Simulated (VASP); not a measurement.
A VASP calculation is set up with these files.

**KPOINTS**
```
Automatic mesh
0
Gamma
4 4 4
0 0 0
```

**POSCAR**
```
K2S
1
    0.0000000000     3.7050000000     3.7050000000
    3.7050000000     0.0000000000     3.7050000000
    3.7050000000     3.7050000000     0.0000000000
K S
2 1
Direct
  0.2500000000   0.2500000000   0.2500000000
  0.7500000000   0.7500000000   0.7500000000
  0.0000000000   0.0000000000   0.0000000000
```

**INCAR**
```
SYSTEM = K2S
PREC = Accurate
ENCUT = 180
EDIFF = 1E-6
NELM = 100
ALGO = Normal
LREAL = .FALSE.
LASPH = .TRUE.
ISMEAR = 0
SIGMA = 0.05
GGA = PE
LWAVE = .FALSE.
LCHARG = .FALSE.
ISIF = 3
IBRION = 2
NSW = 40
EDIFFG = -0.01
```

POTCAR, in this order: K_sv S (PBE.64 set). Program: vasp_std.

The run wrote:

standard output:
```
 POSCAR found type information on POSCAR K S
 POSCAR found :  2 types and       3 ions
 Reading from existing POTCAR
 Reading from existing POTCAR
 LDA part: xc-table for (Slater+PW92), standard interpolation
 POSCAR, INCAR and KPOINTS ok, starting setup
 WAVECAR not read
 entering main loop
       N       E                     dE             d eps       ncg     rms          rms(c)
DAV:   1     0.624239395692E+02    0.62424E+02   -0.71246E+03   312   0.594E+02
DAV:   2    -0.651580449413E+01   -0.68940E+02   -0.68137E+02   352   0.165E+02
DAV:   3    -0.108171039814E+02   -0.43013E+01   -0.42973E+01   464   0.310E+01
DAV:   4    -0.108569910593E+02   -0.39887E-01   -0.39886E-01   352   0.315E+00
DAV:   5    -0.108576724208E+02   -0.68136E-03   -0.68136E-03   400   0.290E-01    0.904E+00
DAV:   6    -0.954105108917E+01    0.13166E+01   -0.38470E+00   280   0.821E+00    0.692E+00
DAV:   7    -0.945915292464E+01    0.81898E-01   -0.12132E+00   320   0.388E+00    0.408E+00
DAV:   8    -0.947086472235E+01   -0.11712E-01   -0.22421E-01   256   0.181E+00    0.506E-01
DAV:   9    -0.946887713441E+01    0.19876E-02   -0.48678E-02   304   0.759E-01    0.404E-01
DAV:  10    -0.947465794445E+01   -0.57808E-02   -0.80084E-03   256   0.386E-01    0.129E-01
DAV:  11    -0.947504031499E+01   -0.38237E-03   -0.14867E-03   312   0.145E-01    0.406E-02
DAV:  12    -0.947522400259E+01   -0.18369E-03   -0.62700E-04   256   0.894E-02    0.644E-02
DAV:  13    -0.947521570558E+01    0.82970E-05   -0.64900E-05   320   0.277E-02    0.164E-02
DAV:  14    -0.947521652827E+01   -0.82269E-06   -0.18323E-06   208   0.644E-03
   1 F= -.94752165E+01 E0= -.94752165E+01  d E =-.947522E+01
 bond charge predicted
       N       E                     dE             d eps       ncg     rms          rms(c)
DAV:   1    -0.140629347528E+02   -0.45877E+01   -0.11090E+02   272   0.910E+01    0.156E+01
DAV:   2    -0.103067050301E+02    0.37562E+01   -0.79416E+00   296   0.248E+01    0.555E+00
DAV:   3    -0.955399859648E+01    0.75271E+00   -0.32024E+00   464   0.124E+01    0.390E+00
DAV:   4    -0.958577183026E+01   -0.31773E-01   -0.13873E-01   408   0.171E+00    0.244E+00
DAV:   5    -0.961684862865E+01   -0.31077E-01   -0.65617E-02   392   0.807E-01    0.531E-01
DAV:   6    -0.961955405872E+01   -0.27054E-02   -0.29747E-03   424   0.265E-01    0.180E-01
DAV:   7    -0.961958999463E+01   -0.35936E-04   -0.43861E-04   368   0.171E-01    0.221E-02
DAV:   8    -0.961959869975E+01   -0.87051E-05   -0.13833E-05   344   0.270E-02    0.121E-02
DAV:   9    -0.961960108167E+01   -0.23819E-05   -0.48605E-06   240   0.119E-02    0.503E-03
DAV:  10    -0.961960095146E+01    0.13021E-06   -0.44445E-07   240   0.411E-03
   2 F= -.96196010E+01 E0= -.96196010E+01  d E =-.144384E+00
 trial-energy change:   -0.144384  1 .order   -0.157203   -0.579213    0.264808
 bond charge predicted
       N       E                     dE             d eps       ncg     rms          rms(c)
DAV:   1    -0.101087257986E+02   -0.48912E+00   -0.11776E+01   256   0.304E+01    0.456E+00
DAV:   2    -0.976984638116E+01    0.33888E+00   -0.10499E+00   368   0.827E+00    0.213E+00
DAV:   3    -0.966315933745E+01    0.10669E+00   -0.27057E-01   440   0.388E+00    0.185E+00
DAV:   4    -0.966538730889E+01   -0.22280E-02   -0.20403E-02   432   0.562E-01    0.785E-01
DAV:   5    -0.966622396584E+01   -0.83666E-03   -0.22020E-02   424   0.819E-01    0.194E-01
DAV:   6    -0.966600856755E+01    0.21540E-03   -0.43622E-04   360   0.164E-01    0.118E-01
DAV:   7    -0.966599448785E+01    0.14080E-04   -0.14106E-04   344   0.775E-02    0.232E-02
DAV:   8    -0.966599093585E+01    0.35520E-05   -0.19494E-05   376   0.249E-02    0.196E-02
DAV:   9    -0.966599431992E+01   -0.33841E-05   -0.31711E-06   200   0.123E-02    0.738E-03
DAV:  10    -0.966599542933E+01   -0.11094E-05   -0.65457E-07   192   0.515E-03    0.435E-03
DAV:  11    -0.966599613695E+01   -0.70762E-06   -0.15411E-07   128   0.317E-03
   3 F= -.96659961E+01 E0= -.96659961E+01  d E =-.190780E+00
 reached required accuracy - stopping structural energy minimisation
```

OUTCAR:
```
------------------------ aborting loop because EDIFF is reached ----------------------------------------
  FORCE on cell =-STRESS in cart. coord.  units (eV):
  Direction    XX          YY          ZZ          XY          YZ          ZX
  --------------------------------------------------------------------------------------
  Total       -0.0097343     -0.0097343     -0.0097343      0.0000000      0.0000000     -0.0000000
  in kB       -0.1717462     -0.1717462     -0.1717462      0.0000000      0.0000000     -0.0000000
  external PRESSURE =      -0.1717462 kB  Pullay stress =       0.0000000 kB
  volume of cell :       90.81
      direct lattice vectors                 reciprocal lattice vectors
     0.000000000  3.567511693  3.567511693    -0.140153710  0.140153710  0.140153710
     3.567511693  0.000000000  3.567511693     0.140153710 -0.140153710  0.140153710
     3.567511693  3.567511693  0.000000000     0.140153710  0.140153710 -0.140153710
  FREE ENERGIE OF THE ION-ELECTRON SYSTEM (eV)
  ---------------------------------------------------
  free  energy   TOTEN  =        -9.6659961369 eV

  energy  without entropy=       -9.6659961369  energy(sigma->0) =       -9.66599614

 reached required accuracy - stopping structural energy minimisation
```
(Selected blocks of OUTCAR.)

Problem. The run ends quietly. Is anything wrong with it?

Solution. The cause: ENCUT is too low for a cell relaxation, so Pulay stress biases the volume. The run ends without an error. Against the sound run, the energy per atom (σ→0) falls by 0.082 eV/atom; the pressure decreases by 0.02 GPa; the band gap rises by 0.41 eV; the volume shrinks by 13 %. To mend it, set ENCUT = 400.

The mended run (PBE GGA, plane waves, VASP's PBE PAW potentials (set 64)) converges, and its OSZICAR ends with
```
   4 F= -.94202658E+01 E0= -.94202658E+01  d E =-.334136E-02
```

The compound is K2S in the antifluorite structure.
